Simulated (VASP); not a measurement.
# Al in VASP: further runs, part 2 of 3

VASP 6.6.1.

### 4 Single point, PBEsol

INCAR reads:

```
ALGO = Normal ; EDIFF = 1E-6
ENCUT = 520 ; GGA = PS
ISIF = 2 ; ISMEAR = -1
LASPH = T ; LCHARG = F
LREAL = Auto ; LWAVE = F
NBANDS = 54 ; NELM = 100
PREC = Accurate ; SIGMA = 0.15
```

KPOINTS reads:

```
k-points
0
Gamma
  2 1 1
```

POSCAR reads:

```
Al
1.0
    5.7275650000      0.0000000000      0.0000000000
    0.0000000000      8.5913470000      0.0000000000
    0.0000000000      0.0000000000     19.0750000000
Al
24
Direct
    0.2500015277      0.1666676948      0.0524246396
    0.7500045831      0.1666676948      0.0524246396
    0.2500015277      0.5000030845      0.0524246396
    0.7500045831      0.5000030845      0.0524246396
    0.2500015277      0.8333384742      0.0524246396
    0.7500045831      0.8333384742      0.0524246396
    0.0164991580     -0.0118724107      0.1589410223
    0.5316220767     -0.0316830411      0.1797326343
   -0.0384631165      0.3336962178      0.1522568807
    0.4870307015      0.2849494963      0.1804718218
    0.0086424161      0.6623990394      0.1640104849
    0.5179862647      0.6433566238      0.1697876802
    0.2153271067      0.1644561674      0.2729646134
    0.7044005611      0.1522694870      0.2846238532
    0.2435415399      0.4840568074      0.2720891219
    0.7210393946      0.4547482484      0.2605871560
    0.3013322415      0.8088487172      0.2809646134
    0.8207850980      0.8342812832      0.2955334207
   -0.0063901501     -0.0069372125      0.4077798165
    0.4243513605     -0.0025257972      0.3747051114
   -0.0730676998      0.3337427763      0.3723617300
    0.3531518193      0.3621201658      0.4043093054
    0.0145262428      0.6428677599      0.3916173001
    0.5090644977      0.6576733544      0.3798217562
```

Potentials or basis: VASP PAW PBE potentials, release 64 (Al).

Run with:

```console
cat potpaw_PBE.64/Al/POTCAR > POTCAR
mpirun -np 1 vasp_std > vasp.out
```

OUTCAR:

```text
EDIFF = 1E-6
   ENCUT = 520
   GGA = PS
   ISIF = 2
   ISMEAR = -1
   LASPH = T
   LREAL = Auto
   NELM = 100
   PREC = Accurate

 ion  position               nearest neighbor table
   1  0.250  0.167  0.052-   5 2.86   2 2.86   2 2.86   3 2.86   7 2.88   9 2.90  10 2.97
   2  0.750  0.167  0.052-   9 2.67   6 2.86   1 2.86   1 2.86   4 2.86   7 2.97  10 3.04   8 3.22

   3  0.250  0.500  0.052-   4 2.86   4 2.86   5 2.86   1 2.86  11 2.90   9 2.90  12 2.98  10 3.35

   4  0.750  0.500  0.052-   9 2.67   3 2.86   3 2.86   6 2.86   2 2.86  12 2.88  11 2.94
[... 360 lines left out ...]
  Total      -22.4999479      7.1823165     -6.2847496      1.7305010     -0.0901622      2.9500752
  in kB      -38.4057509     12.2596843    -10.7276039      2.9538375     -0.1539002      5.0355607
  external PRESSURE =     -12.2912235 kB  Pullay stress =       0.0000000 kB

 VOLUME and BASIS-vectors are now :
 -----------------------------------------------------------------------------
  energy-cutoff  :      520.00
  volume of cell :      938.63
      direct lattice vectors                 reciprocal lattice vectors
     5.727565000  0.000000000  0.000000000     0.174594265  0.000000000  0.000000000
     0.000000000  8.591347000  0.000000000     0.000000000  0.116396183  0.000000000
     0.000000000  0.000000000 19.075000000     0.000000000  0.000000000  0.052424640

 POSITION                                       TOTAL-FORCE (eV/Angst)
 -----------------------------------------------------------------------------------
      1.43190      1.43190      1.00000         0.098819      0.027806      0.484016
      4.29570      1.43190      1.00000        -0.223045     -0.288859      0.289006
      1.43190      4.29570      1.00000        -0.024507      0.022388      0.474669
      4.29570      4.29570      1.00000        -0.056521      0.233794      0.033518
      1.43190      7.15950      1.00000         0.014033     -0.132456      0.349672
      4.29570      7.15950      1.00000         0.072770     -0.044399      0.386518
[... 16 lines left out ...]
      0.08320      5.52310      7.47010         0.070925     -0.009453     -0.202451
      2.91570      5.65030      7.24510         0.439898     -0.370627      0.132072
 -----------------------------------------------------------------------------------
    total drift:                               -0.002646     -0.003656     -0.000559

  FREE ENERGIE OF THE ION-ELECTRON SYSTEM (eV)
  ---------------------------------------------------
  free  energy   TOTEN  =       -87.8761311829 eV

  energy  without entropy=      -86.9974379604  energy(sigma->0) =      -87.43678457
```

OSZICAR:

```text
N       E                     dE             d eps       ncg     rms          rms(c)
DAV:   1     0.197169129127E+03    0.19717E+03   -0.22169E+04   216   0.966E+02
DAV:   2    -0.743486400292E+02   -0.27152E+03   -0.25697E+03   282   0.151E+02
DAV:   3    -0.916013165936E+02   -0.17253E+02   -0.16613E+02   280   0.357E+01
[... 14 lines left out ...]
DAV:  18    -0.878759706067E+02   -0.63429E-03   -0.31900E-05   256   0.155E-02    0.808E-03
DAV:  19    -0.878760808568E+02   -0.11025E-03   -0.50086E-06   200   0.734E-03    0.521E-03
DAV:  20    -0.878761209688E+02   -0.40112E-04   -0.19405E-06   192   0.491E-03    0.185E-03
DAV:  21    -0.878761302262E+02   -0.92574E-05   -0.53931E-07   208   0.248E-03    0.691E-04
DAV:  22    -0.878761311829E+02   -0.95667E-06   -0.88969E-08   152   0.110E-03
   1 F= -.87876131E+02 E0= -.87436785E+02  d E =-.878693E+00
```

stdout:

```text
POSCAR found type information on POSCAR Al
 POSCAR found :  1 types and      24 ions
 scaLAPACK will be used
 -----------------------------------------------------------------------------
|                                                                             |
|                                                                             |
|     You enforced a specific xc type in the INCAR file but a different       |
|     I HOPE YOU KNOW WHAT YOU ARE DOING!                                     |
|                                                                             |
 -----------------------------------------------------------------------------

 LDA part: xc-table for (Slater+PW92), standard interpolation
 POSCAR, INCAR and KPOINTS ok, starting setup
 FFT: planning ... GRIDC
 FFT: planning ... GRID_SOFT
 FFT: planning ... GRID
 WAVECAR not read
 entering main loop
```

It took 9 min on 1 thread of Intel Xeon 8259CL, shared host; peak memory 0.78 GiB.

What came out:

| Quantity | Value |
| --- | --- |
| Free energy | -87.8761 eV |
| Largest force | 1.885 eV/Å |
| Band gap on the k mesh | zero (bands 36 and 37 overlap by 0.19 eV) |

Forces on the atoms (eV/Å):
```
Al   0.099  0.028  0.484
Al  -0.223 -0.289  0.289
Al  -0.025  0.022  0.475
Al  -0.057  0.234  0.034
Al   0.014 -0.132  0.350
Al   0.073 -0.044  0.387
Al  -0.110  0.315  0.377
Al  -0.067 -0.073 -0.600
Al   0.890 -0.456  0.341
Al  -0.505  0.223 -1.802
Al  -0.083 -0.087  0.159
Al  -0.239  0.288 -0.370
Al  -0.730 -0.504  0.405
Al   0.565 -0.615  0.300
Al  -0.347  0.149  0.005
Al   0.719  1.377  0.895
Al  -0.867 -0.291 -1.042
Al  -0.575 -0.077 -0.896
Al  -0.653  0.366 -0.358
Al   1.126  0.477  0.704
Al  -0.415 -0.318  0.299
Al   0.899 -0.212 -0.367
Al   0.071 -0.009 -0.202
Al   0.440 -0.371  0.132
```

Caveat: the k points lie up to 0.73 Å⁻¹ apart; the atoms stand as in a frame of molecular dynamics; the PAW data sets were made with another functional, which shifts forces and pressure a little.

### 5 Single point, PBEsol

INCAR reads:

```
SYSTEM = Al
PREC = Accurate
ENCUT = 520
EDIFF = 1E-6
ISMEAR = -1
SIGMA = 0.15
LREAL = Auto
LASPH = .True.
NELM = 80
ALGO = Normal
ISIF = 2
LWAVE = .False.
LCHARG = .False.
GGA = PS
NBANDS = 54
```

KPOINTS reads:

```
Automatic mesh
0
Gamma
  2 1 1
  0 0 0
```

POSCAR reads:

```
Al
1.0
    5.7275650000      0.0000000000      0.0000000000
    0.0000000000      8.5913470000      0.0000000000
    0.0000000000      0.0000000000     19.0750000000
Al
24
Direct
    0.2500015277      0.1666676948      0.0524246396
    0.7500045831      0.1666676948      0.0524246396
    0.2500015277      0.5000030845      0.0524246396
    0.7500045831      0.5000030845      0.0524246396
    0.2500015277      0.8333384742      0.0524246396
    0.7500045831      0.8333384742      0.0524246396
   -0.0429327297      0.0112904298      0.1494783748
    0.4730980792      0.0404360341      0.1503014417
   -0.0132167858      0.3488742801      0.1604508519
    0.5036869944      0.3660310775      0.1730747051
   -0.0389170616      0.6706980873      0.1568125819
    0.4559703818      0.6737476673      0.1604980341
    0.1866238096      0.1729647283      0.2795806029
    0.6884251859      0.1635831960      0.2751559633
    0.2281947040      0.5359695051      0.2765294889
    0.7049068845      0.4901326882      0.2791716907
    0.1893649396      0.8300211829      0.2662857143
    0.6731831066      0.8391233645      0.2537457405
   -0.1117577889     -0.0278536067      0.3652634338
    0.4718584599     -0.0264219336      0.4007339450
   -0.0417105698      0.3219169241      0.3770747051
    0.4331159926      0.3204736114      0.3847758847
   -0.0121168420      0.6461850511      0.3678322412
    0.4750709944      0.6818139228      0.3878060288
```

Potentials or basis: VASP PAW PBE potentials, release 64 (Al).

Run with:

```console
cat potpaw_PBE.64/Al/POTCAR > POTCAR
mpirun -np 1 vasp_std > vasp.out
```

OUTCAR:

```text
SYSTEM = Al
   PREC = Accurate
   ENCUT = 520
   EDIFF = 1E-6
   ISMEAR = -1
   LREAL = Auto
   LASPH = .True.
   NELM = 80
   ISIF = 2
   GGA = PS

 ion  position               nearest neighbor table
   1  0.250  0.167  0.052-   8 2.51   7 2.83   5 2.86   2 2.86   2 2.86   3 2.86   9 2.99  10 3.22

   2  0.750  0.167  0.052-   7 2.57   8 2.68   6 2.86   1 2.86   1 2.86   4 2.86   9 2.92  10 3.20

   3  0.250  0.500  0.052-  12 2.81   4 2.86   4 2.86   5 2.86   1 2.86   9 2.86  10 2.96  11 2.98
[... 16 lines left out ...]
                             5 2.94   3 2.98  15 2.98  16 3.16
  12  0.456  0.674  0.160-  18 2.59  10 2.67   5 2.74   3 2.81  15 2.83  11 2.84  17 2.86  11 2.89
[... 345 lines left out ...]
  Total      -25.6100304     13.8641221     -4.6934204     -2.0916401      0.7278763      1.9775372
  in kB      -43.7144323     23.6650335     -8.0113224     -3.5702753      1.2424311      3.3755101
  external PRESSURE =      -9.3535737 kB  Pullay stress =       0.0000000 kB

 VOLUME and BASIS-vectors are now :
 -----------------------------------------------------------------------------
  energy-cutoff  :      520.00
  volume of cell :      938.63
      direct lattice vectors                 reciprocal lattice vectors
     5.727565000  0.000000000  0.000000000     0.174594265  0.000000000  0.000000000
     0.000000000  8.591347000  0.000000000     0.000000000  0.116396183  0.000000000
     0.000000000  0.000000000 19.075000000     0.000000000  0.000000000  0.052424640

 POSITION                                       TOTAL-FORCE (eV/Angst)
 -----------------------------------------------------------------------------------
      1.43190      1.43190      1.00000        -0.480635      0.687161     -0.370106
      4.29570      1.43190      1.00000        -0.121056      0.812663     -0.254785
      1.43190      4.29570      1.00000        -0.078561     -0.040487      0.164025
      4.29570      4.29570      1.00000        -0.136647     -0.085591      0.172213
      1.43190      7.15950      1.00000        -0.216694     -0.059904      0.193670
      4.29570      7.15950      1.00000        -0.251582     -0.145954      0.114914
[... 16 lines left out ...]
      5.65816      5.55160      7.01640        -1.011204      0.852760      1.201566
      2.72100      5.85770      7.39740         0.131192     -0.871157     -0.623152
 -----------------------------------------------------------------------------------
    total drift:                                0.010166     -0.005003      0.000134

  FREE ENERGIE OF THE ION-ELECTRON SYSTEM (eV)
  ---------------------------------------------------
  free  energy   TOTEN  =       -88.3196623660 eV

  energy  without entropy=      -87.5357193015  energy(sigma->0) =      -87.92769083
```

It took 8.1 min on 1 thread of Intel Xeon 8259CL, shared host; peak memory 0.78 GiB.

Results:

```yaml
Free_energy: -88.3197 eV
Largest_force: 2.166 eV/Å
```

Forces on the atoms (eV/Å):
```
Al  -0.481  0.687 -0.370
Al  -0.121  0.813 -0.255
Al  -0.079 -0.040  0.164
Al  -0.137 -0.086  0.172
Al  -0.217 -0.060  0.194
Al  -0.252 -0.146  0.115
Al   0.735 -0.145  1.063
Al   0.100 -0.829  1.137
Al   0.232 -0.353  0.257
Al  -0.680 -0.748 -0.994
Al   0.067  0.107  0.293
Al   0.112  0.229 -0.456
Al   0.212 -0.486 -0.735
Al  -0.060 -0.021 -0.339
Al   0.301 -1.784 -1.191
Al   0.563  0.532  0.303
Al  -0.097  1.186  0.082
Al   0.413  0.124  0.579
Al   1.563 -0.175  0.049
Al  -1.121  1.068 -0.575
Al  -0.392  0.129  0.219
Al   0.218  0.014 -0.290
Al  -1.011  0.853  1.202
Al   0.131 -0.871 -0.623
```

Levels at points of the mesh, in eV from the Fermi level:
```
           k point  band 33  band 34  band 35  band 36  band 37  band 38  band 39  band 40  band 41  band 42
(0.00, 0.00, 0.00)    -0.67    -0.55    -0.53    -0.15    -0.04    -0.01     0.30     0.72     0.87     1.17
(0.50, 0.00, 0.00)    -0.34    -0.30    -0.18    -0.08     0.64     0.68     0.76     0.84     1.07     1.14
```

Caveat: the k points lie up to 0.73 Å⁻¹ apart; the atoms stand as in a frame of molecular dynamics; the PAW data sets were made with another functional, which shifts forces and pressure a little.

(Part 2 of 3 ends here.)
